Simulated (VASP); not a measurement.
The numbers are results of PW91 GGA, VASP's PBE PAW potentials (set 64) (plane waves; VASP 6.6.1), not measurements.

VASP ran on this input.

File POSCAR:
```
C
1
    0.0000000000     1.8049815740     1.8049815740
    1.8049815740     0.0000000000     1.8049815740
    1.8049815740     1.8049815740     0.0000000000
C
2
Direct
  0.0000000000   0.0000000000   0.0000000000
  0.2500000000   0.2500000000   0.2500000000
```

INCAR:
```
# general
SYSTEM=C
PREC  =Accurate
ENCUT =520
LREAL =F
LASPH =T

# electronic loop
EDIFF =1E-7
NELM  =100
ALGO  =Normal

# smearing
ISMEAR=0
SIGMA =0.05

# functional
GGA   =91

# ions
ISIF  =2

# output
LWAVE =F
LCHARG=F
```

File KPOINTS:
```
Automatic mesh
0
Gamma
13 13 13
0 0 0
```

POTCAR, in this order: C (PBE.64 set). Program: vasp_std.

The resulting files:

File OSZICAR:
```
       N       E                     dE             d eps       ncg     rms          rms(c)
DAV:   1     0.114578187614E+01    0.11458E+01   -0.49825E+03  1400   0.979E+02
DAV:   2    -0.186518500984E+02   -0.19798E+02   -0.18954E+02  2136   0.112E+02
DAV:   3    -0.187778482317E+02   -0.12600E+00   -0.12600E+00  1376   0.120E+01
DAV:   4    -0.187780612241E+02   -0.21299E-03   -0.21299E-03  2000   0.521E-01
DAV:   5    -0.187780612801E+02   -0.55930E-07   -0.55930E-07  1400   0.573E-03    0.530E+00
DAV:   6    -0.183317257722E+02    0.44634E+00   -0.34857E-01  1400   0.465E+00    0.316E+00
DAV:   7    -0.181787239325E+02    0.15300E+00   -0.40157E-01  1608   0.506E+00    0.695E-01
DAV:   8    -0.181795823074E+02   -0.85837E-03   -0.15814E-03  1400   0.457E-01    0.335E-02
DAV:   9    -0.181796010663E+02   -0.18759E-04   -0.52218E-05  1960   0.685E-02    0.262E-02
DAV:  10    -0.181796096726E+02   -0.86063E-05   -0.78739E-06  1408   0.322E-02    0.597E-03
DAV:  11    -0.181796095521E+02    0.12051E-06   -0.57978E-08  1728   0.230E-03    0.175E-03
DAV:  12    -0.181796095493E+02    0.27021E-08   -0.97990E-09   696   0.108E-03
   1 F= -.18179610E+02 E0= -.18179610E+02  d E =-.177013E-19
```

File OUTCAR:
```
------------------------ aborting loop because EDIFF is reached ----------------------------------------
  FORCE on cell =-STRESS in cart. coord.  units (eV):
  Direction    XX          YY          ZZ          XY          YZ          ZX
  --------------------------------------------------------------------------------------
  Total       -0.8901268     -0.8901268     -0.8901268     -0.0000000     -0.0000000     -0.0000000
  in kB     -121.2590494   -121.2590494   -121.2590494     -0.0000000     -0.0000000     -0.0000000
  external PRESSURE =    -121.2590494 kB  Pullay stress =       0.0000000 kB
  volume of cell :       11.76
      direct lattice vectors                 reciprocal lattice vectors
     0.000000000  1.804981574  1.804981574    -0.277011138  0.277011138  0.277011138
     1.804981574  0.000000000  1.804981574     0.277011138 -0.277011138  0.277011138
     1.804981574  1.804981574  0.000000000     0.277011138  0.277011138 -0.277011138
 POSITION                                       TOTAL-FORCE (eV/Angst)
 -----------------------------------------------------------------------------------
      0.00000      0.00000      0.00000         0.000000     -0.000000      0.000000
      0.90249      0.90249      0.90249        -0.000000      0.000000     -0.000000
 -----------------------------------------------------------------------------------
    total drift:                                0.000000      0.000000      0.000000
  FREE ENERGIE OF THE ION-ELECTRON SYSTEM (eV)
  ---------------------------------------------------
  free  energy   TOTEN  =       -18.1796095493 eV

  energy  without entropy=      -18.1796095493  energy(sigma->0) =      -18.17960955
```
(Selected blocks of OUTCAR.)

The compound is C in the diamond structure. This cell is one point of a volume scan, at 1.03 of the reference volume.
